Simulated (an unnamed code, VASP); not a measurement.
# Cross-check of NiO2 (1T-NiO2 monolayer) between VASP and the unnamed code, part 2 of 2

Aim: how closely do two programs agree when they are given the same cell, functional and k mesh? Of the first pair: The structure shown is the start of the unnamed-code relaxation below; VASP solves that cell, so the two are compared at the walk's first step.

VASP 6.6.1 and the unnamed code.

So far: Starting point; the unnamed code: relaxation, PBE with D3(BJ); VASP: single point, PBE with D3(BJ), start cell, pair 1.

**3. VASP: single point, PBE with D3(BJ), start cell, pair 1 (continued)**

Level of this step: PBE with D3(BJ), no spin polarisation; plane waves and PAW (O, Ni) (VASP).

Numbers of over 12 decimals in the logs are rounded to 6 here.

From OUTCAR (step 3):

```text
ion  position               nearest neighbor table
   1  0.667  0.333  0.472-   3 1.80   3 1.80   3 1.80
   2  0.333  0.667  0.528-   3 1.80   3 1.80   3 1.80
   3  0.000  0.000  0.500-   2 1.80   2 1.80   2 1.80   1 1.80   1 1.80   1 1.80

  LATTYP: Found a hexagonal cell.
 ALAT       =     2.5898480000
 C/A-ratio  =    13.5103755124

 Subroutine GETGRP returns: Found 12 space group operations
 (whereof 12 operations were pure point group operations)

The static configuration has the point symmetry D_3d.

 Found     19 irreducible k-points:

   k-points           NKPTS =     19   k-points in BZ     NKDIM =     19   number of bands    NBANDS=     17

   dimension x,y,z NGX =    20 NGY =   20 NGZ =  270
   dimension x,y,z NGXF=    40 NGYF=   40 NGZF=  540

   ENCUT  =  520.0 eV  38.22 Ry    6.18 a.u.   4.82  4.82 65.06*2*pi/ulx,y,z

   NELECT =      22.0000    total number of electrons

 k-points in reciprocal lattice and weights: Automatic mesh
   0.00000000  0.00000000  0.00000000       0.007
   0.08333333  0.00000000  0.00000000       0.042
   0.16666667  0.00000000  0.00000000       0.042
   0.25000000  0.00000000  0.00000000       0.042
   0.33333333  0.00000000  0.00000000       0.042
   0.41666667  0.00000000  0.00000000       0.042
   0.50000000  0.00000000  0.00000000       0.021
   0.08333333  0.08333333  0.00000000       0.042
   0.16666667  0.08333333  0.00000000       0.083
[...]
0.33333333  0.25000000  0.00000000       0.083
   0.33333333  0.33333333  0.00000000       0.014

 dipolmoment           0.000000      0.000000     -0.000002 electrons x Angstroem

 average (electrostatic) potential at core
       1 -81.7225       2 -81.7225       3 -99.0551

 E-fermi :  -5.8019

 k-point     1 :       0.0000    0.0000    0.0000
  band No.  band energies     occupation
    ...
      7      -8.9432      2.00000
      8      -8.3068      2.00000
      9      -7.2473      2.00000
     10      -7.2473      2.00000
     11      -6.9663      2.00000
     12      -3.7517      0.00000
     13      -3.7517      0.00000
     14       1.1256      0.00000
     15       1.3504      0.00000
     16       1.6401      0.00000
    ...

 k-point     2 :       0.0833    0.0000    0.0000
  band No.  band energies     occupation
    ...
      7      -9.1239      2.00000
      8      -8.1022      2.00000
      9      -7.5751      2.00000
     10      -7.1219      2.00000
     11      -6.7880      2.00000
     12      -4.0332      0.00000
     13      -3.8145      0.00000
     14       1.3509      0.00000
     15       1.5502      0.00000
     16       1.8488      0.00000
    ...

 k-point     3 :       0.1667    0.0000    0.0000
  band No.  band energies     occupation
    ...
      7      -9.4651      2.00000
      8      -7.8970      2.00000
      9      -7.7144      2.00000
     10      -6.9554      2.00000
     11      -6.7032      2.00000
     12      -4.6415      0.00000
     13      -3.9444      0.00000
     14       1.9937      0.00000
     15       2.1423      0.00000
     16       2.4733      0.00000
    ...

 Edisp (eV)   -0.36649

  Total       8.81425     8.81425     2.81932     0.00000     0.00000     0.00000
  in kB      69.48245    69.48245    22.22458     0.00000     0.00000     0.00000
  external pressure =       53.73 kB  Pullay stress =        0.00 kB

  energy-cutoff  :      520.00
  volume of cell :      203.25
      direct lattice vectors                 reciprocal lattice vectors
     2.589848000  0.000000000  0.000000000     0.386123047  0.222928261  0.000000000
    -1.294924000  2.242874000  0.000000000     0.000000000  0.445856522  0.000000000
     0.000000000  0.000000000 34.989819000     0.000000000  0.000000000  0.028579742

 POSITION                                       TOTAL-FORCE (eV/Angst)
 -----------------------------------------------------------------------------------
      1.29492      0.74763     16.50000        -0.000000      0.000000     -1.443783
      0.00000      1.49525     18.48982         0.000000     -0.000000      1.443783
      0.00000      0.00000     17.49491         0.000000      0.000000      0.000000
 -----------------------------------------------------------------------------------
    total drift:                               -0.000000     -0.000000     -0.000416

  FREE ENERGIE OF THE ION-ELECTRON SYSTEM (eV)
  ---------------------------------------------------
  free  energy   TOTEN  =       -17.1414272646 eV

  energy  without entropy=      -17.1414272572  energy(sigma->0) =      -17.14142726

 vacuum level on the upper side and lower side of the slab         1.639         1.639

 total charge
# of ion       s       p       d       tot
------------------------------------------
    1        1.599   3.395   0.000   4.994
    2        1.599   3.395   0.000   4.994
    3        0.595   1.047   8.380  10.022
--------------------------------------------------
tot          3.793   7.838   8.380  20.011

[... 3 further parts left out ...]
```

This run has no spin polarisation, so a moment on Ni, if there is one, isn't seen.

**4. Side by side**

Known differences besides the potentials themselves: the unnamed code cuts the interaction across the vacuum, VASP repeats the sheet with a dipole correction (LDIPOL); the data sets hold 30 valence electrons in the unnamed code (on its default PAW (the set named soft_2) files) and 22 in VASP; the cutoff is 420 eV in the unnamed code and 520 eV in VASP. Total energies have different zeros and are not compared.

Forces (eV/Å; atoms numbered as in POSCAR):

```tsv
atom	unnamed code x, y, z	VASP x, y, z
O1	0.000, 0.000, -1.324	0.000, 0.000, -1.444
O2	0.000, 0.000, 1.324	0.000, 0.000, 1.444
Ni3	0.000, 0.000, 0.000	0.000, 0.000, 0.000
```

The forces differ by 57 meV/Å r.m.s., which is 8.3 % of the r.m.s. force of 0.681 eV/Å (both taken over all components). Where the cell holds vacuum, a pressure given here is an average over it and none of the material.

**5. The unnamed code: relaxation, PBE with D3(BJ)**

This run makes the geometry at which the two programs are then compared.

The structure compared here is the end of the unnamed-code relaxation.

This is the run of step 2 again, met here at its other cell.

**6. VASP: single point, PBE with D3(BJ), relaxed cell, pair 2**

The same cell, functional, mesh and smearing now go to VASP, with its own data sets.

File INCAR:

```
SYSTEM = NiO2
PREC = Accurate
ENCUT = 520
EDIFF = 1E-06
NELM = 120
ISMEAR = -1
SIGMA = 0.05
LREAL = .FALSE.
ALGO = Normal
GGA = PE
IVDW = 12
NBANDS = 17
LASPH = .TRUE.
LORBIT = 11
LWAVE = .FALSE.
LCHARG = .FALSE.
ISIF = 2
LDIPOL = .TRUE.
IDIPOL = 3
DIPOL = 0.5 0.5 0.5
LVHAR = .TRUE.
GGA_COMPAT = .FALSE.
EFERMI = MIDGAP
NELMDL = -8
```

File POSCAR:

```
NiO2
1.0
    2.8104628718      0.0000000000      0.0000000000
   -1.4052314359      2.4339322434      0.0000000000
    0.0000000000      0.0000000000     34.9898191986
O Ni
2 1
Direct
    0.6666666667      0.3333333333      0.4729628532
    0.3333333333      0.6666666667      0.5270371468
    0.0000000000      0.0000000000      0.5000000000
```

File KPOINTS:

```
Automatic mesh
0
Gamma
12 12 1
0 0 0
```

PAW data sets: O and Ni (PBE family, release 64).

Launch:

```
> mpirun -np 1 vasp_std
```

Log:

```text
[... set-up lines as in an earlier step ...]
 entering main loop
       N       E                     dE             d eps       ncg     rms          rms(c)
DAV:   1     0.202286851057E+03    0.20229E+03   -0.80659E+03   662   0.965E+02
DAV:   2     0.894472832569E+01   -0.19334E+03   -0.17866E+03   972   0.238E+02
DAV:   3    -0.245855387957E+02   -0.33530E+02   -0.33166E+02   685   0.124E+02
DAV:   4    -0.254000727519E+02   -0.81453E+00   -0.81381E+00   861   0.252E+01
[...]
DAV:  24    -0.174696165718E+02   -0.21989E-05   -0.19587E-07   694   0.386E-03    0.215E-03
DAV:  25    -0.174696186198E+02   -0.20480E-05   -0.29128E-07   672   0.116E-02    0.412E-03
DAV:  26    -0.174696194338E+02   -0.81394E-06   -0.29756E-07   730   0.889E-03
   1 F= -.17781949E+02 E0= -.17781949E+02  d E =-.578454E-06
```

OUTCAR, selected parts (step 6):

```text
 Edisp (eV)   -0.31233

  Total       0.18657     0.18657     0.08681     0.00000    -0.00000     0.00000
  in kB       1.24887     1.24887     0.58110     0.00000    -0.00000     0.00000
  external pressure =        1.03 kB  Pullay stress =        0.00 kB

 POSITION                                       TOTAL-FORCE (eV/Angst)
 -----------------------------------------------------------------------------------
      1.40523      0.81131     16.54888        -0.000000      0.000000     -0.066138
     -0.00000      1.62262     18.44093         0.000000     -0.000000      0.066138
      0.00000      0.00000     17.49491         0.000000      0.000000      0.000000
 -----------------------------------------------------------------------------------
    total drift:                               -0.000000      0.000000      0.000000

  FREE ENERGIE OF THE ION-ELECTRON SYSTEM (eV)
  ---------------------------------------------------
  free  energy   TOTEN  =       -17.7819493898 eV

  energy  without entropy=      -17.7819488113  energy(sigma->0) =      -17.78194910

[... 1 part as in an earlier step ...]

[... 2 further parts left out ...]
[key lines of the parts left out:]
E-fermi :  -6.1213
```

**7. Differences**

What differs besides the data sets and the points named for the pairs above, as far as they apply: the data sets hold 30 valence electrons in the unnamed code (on its default PAW (the set named soft_2) files) and 22 in VASP. Total energies have different zeros and are not compared.

The two programs side by side:

```tsv
quantity	unnamed code	VASP	difference
gap on the k mesh (eV)	1.321	1.301	+0.019
```

Forces (eV/Å; atoms numbered as in POSCAR):

```tsv
atom	unnamed code x, y, z	VASP x, y, z
O1	0.000, 0.000, 0.002	0.000, 0.000, -0.066
O2	0.000, 0.000, -0.002	0.000, 0.000, 0.066
Ni3	0.000, 0.000, 0.000	0.000, 0.000, 0.000
```

The forces differ by 32 meV/Å r.m.s., where the r.m.s. force is 0.001 eV/Å in the unnamed code and 0.031 eV/Å in VASP: the atoms lie near their places of rest in the unnamed code, so a percentage would say little (all taken over all components). A gap on the mesh is an upper bound, since the band edges may lie between its points. Where the cell holds vacuum, a pressure given here is an average over it and none of the material.

**8. What came out**

```
r.m.s. force difference (single point, PBE with D3(BJ), start cell, pair 1)   : 8.3 % of the r.m.s. force
r.m.s. force difference (single point, PBE with D3(BJ), relaxed cell, pair 2) : 32 meV/Å
```

What this shows: The r.m.s. force difference is 8.3 % of the r.m.s. force (single point, PBE with D3(BJ), start cell, pair 1), beyond the 3 % picked in this series as the mark of a large difference. The data sets hold unlike numbers of valence electrons (30 in the unnamed code and 22 in VASP), so part of the differences may come from the potentials. What causes the difference of the single point, PBE with D3(BJ), start cell, pair 1 pair stays open here. What causes the difference of the single point, PBE with D3(BJ), relaxed cell, pair 2 pair stays open here. Such differences can come from data sets, numerical settings and the points named under the comparisons, not from the functional's error against experiment.

[Lines on the potential files, build, host, timing and source positions are cut from VASP's logs without a mark.]

[Logs are printed without paths, hosts, clocks, repeated set-up lines and the standing remarks that a program may print on its own settings, such as how far it seeks lower states.]

[Hosts, paths, dates, database ids (printed as entryN), source tags and the programs' standing remarks are cut or masked in the printed files.]

[VASP runs that did not converge can be left out without a line of their own.]
